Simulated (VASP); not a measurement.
Space group Fm-3m (No. 225); a = b = c = 5.766 Å, α = β = γ = 90.00°

```csv
atom,site,symmetry,x,y,z
Sr,4a,m-3m,0.0000,0.0000,0.0000
F,8c,-43m,0.2500,0.2500,0.2500
```
(The calculation used a cell of 3 atoms; values per cell refer to that cell.)

Calculation: PBEsol GGA, VASP's PBE PAW potentials (set 64) (plane waves; VASP 6.6.1). Numerical set-up: 600 eV cut-off, 6×6×6 Γ-centred mesh, Gaussian smearing of 0.050 eV, potentials Sr_sv F.

Each relaxation starts from this cell; other phases were not tried.

**Question.** The cell is relaxed at 1 GPa. What happens?

**Answer.** The volume per atom goes from 15.98 to 15.77 Å³ (-1.3 %), and the cell becomes a = 5.7408 Å, b = 5.7408 Å, c = 5.7408 Å, α = 90.00°, β = 90.00°, γ = 90.00°, space group Fm-3m. The gap on the mesh goes from 6.85 to 6.92 eV.

**Question.** The cell is relaxed at 15 GPa. What happens?

**Answer.** The volume per atom goes from 15.98 to 13.83 Å³ (-13.4 %), and the cell becomes a = 5.495 Å, b = 5.495 Å, c = 5.495 Å, α = 90.00°, β = 90.00°, γ = 90.00°, space group Fm-3m. The gap on the mesh goes from 6.85 to 7.66 eV.

Failed runs are left out, and for metals the shear rows, which the mesh's noise covers.

The compound is SrF2 in the fluorite structure.
